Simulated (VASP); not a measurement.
Calculation: PBE GGA + U (Dudarev), VASP's PBE PAW potentials (set 64) (plane waves; VASP).

Input for VASP

**KPOINTS**
```
Automatic mesh
0
Gamma
8 8 5
0 0 0
```

POSCAR:
```
MnSb
4.130
  0.5000000000  -0.8660254237   0.0000000000
  0.5000000000   0.8660254237   0.0000000000
  0.0000000000   0.0000000000   1.4019370460
Mn Sb
2 2
direct
  0.0000000000   0.0000000000   0.5000000000
  0.0000000000   0.0000000000   0.0000000000
  0.3333330000   0.6666670000   0.2500000000
  0.6666670000   0.3333330000   0.7500000000
```

### INCAR
```
LDAUPRINT=1
ISMEAR=1
LDAUJ=0 0
LDAUL=2 -1
ISPIN=2
LDAUTYPE=2
PREC=Accurate
MAGMOM=3.6 3.6 0.0 0.0
LASPH=T
EDIFF=1E-6   # SCF stop (eV)
LCHARG=F
SIGMA=0.1
ENCUT=400   # plane-wave cut-off (eV)
ISIF=2
LDAUU=3.0 0
LWAVE=F
NELM=100   # most electronic steps
ALGO=Normal
LORBIT=10
LDAU=T
LMAXMIX=4   # l cut-off of mixed one-centre charges
SYSTEM=MnSb
LREAL=F   # projection in real space or not
GGA=PE   # PBE
```

POTCAR, in this order: Mn_pv Sb (PBE.64 set). Program: vasp_std.

Task: What will the output report for the number of irreducible k-points (NKPTS), number of bands (NBANDS), largest plane-wave count, number of space-group operations, FFT grid (NGX, NGY, NGZ)?

Result: 
```yaml
number of irreducible k-points (NKPTS): 30
number of bands (NBANDS): 26
largest_plane_wave_count: 1585
number_of_space_group_operations: 24
FFT grid (NGX, NGY, NGZ): 28 × 28 × 40
```

The compound is MnSb in the NiAs type structure. The cell was not relaxed at this level. The run is one of a series of settings (LDAU = .TRUE., LDAUJ = 0 0, LDAUL = 2 -1, LDAUTYPE = 2, LDAUU = 3.0 0 against the base run), some of them coarse on purpose.
